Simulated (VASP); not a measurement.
VASP runs on InCuS2 (space group I-42d) share one base input (PBE GGA, plane waves, VASP's PBE PAW potentials (set 64)) and change the settings named in each case.

**KPOINTS**
```
Automatic mesh
0
Gamma
4 4 4
0 0 0
```

File POSCAR:
```
InCuS2
1
   -2.8016030000     2.8016030000     5.6465310000
    2.8016030000    -2.8016030000     5.6465310000
    2.8016030000     2.8016030000    -5.6465310000
In Cu S
2 2 4
Direct
  0.5000000000   0.5000000000   0.0000000000
  0.2500000000   0.7500000000   0.5000000000
  0.7500000000   0.2500000000   0.5000000000
  0.0000000000   0.0000000000   0.0000000000
  0.8750000000   0.9038000000   0.5288000000
  0.0962000000   0.6250000000   0.9712000000
  0.3750000000   0.3462000000   0.4712000000
  0.6538000000   0.1250000000   0.0288000000
```

### INCAR
```
ALGO=Normal
EDIFF=1E-6
ENCUT=300
GGA=PE
ISIF=2
ISMEAR=-1
LASPH=T
LCHARG=F
LMAXMIX=4
LREAL=F
LWAVE=F
NELM=100
PREC=Accurate
SIGMA=0.05
SYSTEM=InCuS2
```

POTCAR, in this order: In_d Cu S (PBE.64 set). Program: vasp_std.

| change | E(σ→0) (eV/atom) | pressure (GPa) | largest force (eV/Å) | −TS (eV) |
|---|---|---|---|---|
| base run | -4.1213 | -1.44 | 0.002 | -0.0048 |
| GGA removed, POTCAR In_d Cu S (LDA.64 set) | -4.7986 | -6.81 | 0.071 | -0.0045 |
| GGA_COMPAT = .FALSE., LNONCOLLINEAR = .TRUE., LSORBIT = .TRUE., MAGMOM = 0.0 0.0 0.0 0.0 0.0 0.0 0.0 0.0 0.0 0.0 0.0 0.0 0.0 0.0 0.0 0.0 0.0 0.0 0.0 0.0 0.0 0.0 0.0 0.0, program vasp_ncl | -4.1312 | … | … | … |
| KPOINTS 1×1×1 Γ-centred mesh | -3.8968 | 0.71 | 0.009 | -0.1527 |
| LDAU = .TRUE., LDAUJ = 0 0 0, LDAUL = -1 2 -1, LDAUTYPE = 2, LDAUU = 0 5.0 0 | -3.7542 | -1.25 | 0.183 | -0.0005 |

**Question.** What belongs in the gaps?

**Answer.** 
- GGA_COMPAT = .FALSE., LNONCOLLINEAR = .TRUE., LSORBIT = .TRUE., MAGMOM = 0.0 0.0 0.0 0.0 0.0 0.0 0.0 0.0 0.0 0.0 0.0 0.0 0.0 0.0 0.0 0.0 0.0 0.0 0.0 0.0 0.0 0.0 0.0 0.0, program vasp_ncl, pressure (GPa): -1.51
- GGA_COMPAT = .FALSE., LNONCOLLINEAR = .TRUE., LSORBIT = .TRUE., MAGMOM = 0.0 0.0 0.0 0.0 0.0 0.0 0.0 0.0 0.0 0.0 0.0 0.0 0.0 0.0 0.0 0.0 0.0 0.0 0.0 0.0 0.0 0.0 0.0 0.0, program vasp_ncl, largest force (eV/Å): 0.004
- GGA_COMPAT = .FALSE., LNONCOLLINEAR = .TRUE., LSORBIT = .TRUE., MAGMOM = 0.0 0.0 0.0 0.0 0.0 0.0 0.0 0.0 0.0 0.0 0.0 0.0 0.0 0.0 0.0 0.0 0.0 0.0 0.0 0.0 0.0 0.0 0.0 0.0, program vasp_ncl, −TS (eV): -0.0047

Energies of different potentials or functionals have different zeros.  Unless said otherwise, spin-orbit coupling is left out, though it shifts the bands of the heavy elements here. At 300 eV the pressure can carry a Pulay error.

Left out are runs that ran out of time, are held back, or changed the cell or the kind of run, fixed moments of cells without a moment, rows past the twelfth, gaps on odd meshes, pressures of charged cells and columns that move by less than the noise.

The structure comes from a computed database's InCuS2 entry; how it stands against other phases isn't given here. The cell was not relaxed at this level, its lattice was scaled by up to 2.5 %.
